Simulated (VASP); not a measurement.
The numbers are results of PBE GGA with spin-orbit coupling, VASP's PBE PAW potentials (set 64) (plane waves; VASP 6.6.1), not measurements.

The input files of a VASP run:

### KPOINTS
```
Automatic mesh
0
Gamma
 5 5 5
```

INCAR:
```
# general
SYSTEM      =  InSb
PREC        =  Accurate
ENCUT       =  400   # plane-wave cut-off (eV)
LREAL       =  F   # projection in real space or not
LASPH       =  T

# electronic loop
EDIFF       =  1E-6   # SCF stop (eV)
NELM        =  100
ALGO        =  Normal   # blocked Davidson
LMAXMIX     =  4   # l cut-off of mixed one-centre charges

# smearing
ISMEAR      =  0
SIGMA       =  0.05

# functional
GGA         =  PE
GGA_COMPAT  =  F

# spin
MAGMOM      =  0 0 0 0 0 0
LSORBIT     =  T

# ions
ISIF        =  2   # forces and stress, cell fixed

# output
LWAVE       =  F
LCHARG      =  F
```

**POSCAR**
```
InSb
4.5820520
  0.0000000000   0.7071067722   0.7071067722
  0.7071067722   0.0000000000   0.7071067722
  0.7071067722   0.7071067722   0.0000000000
In Sb
1 1
direct
  0.0000000000   0.0000000000   0.0000000000
  0.2500000000   0.2500000000   0.2500000000
```

POTCAR, in this order: In_d Sb (PBE.64 set). Program: vasp_ncl.

Task: What will the output report for the number of irreducible k-points (NKPTS), number of bands (NBANDS), largest plane-wave count, number of space-group operations, FFT grid (NGX, NGY, NGZ)?

Result: 
```yaml
number of irreducible k-points (NKPTS): 14
number of bands (NBANDS): 26
largest_plane_wave_count: 2502
number_of_space_group_operations: 24
FFT grid (NGX, NGY, NGZ): 30 × 30 × 30
```

The compound is InSb in the zinc blende structure. The cell was not relaxed at this level. The k-mesh is coarse (spacing up to 0.34 per Å, 2π included), so energies and stresses from this run may not be converged in it; the counts above are set-up values, to which this doesn't apply.
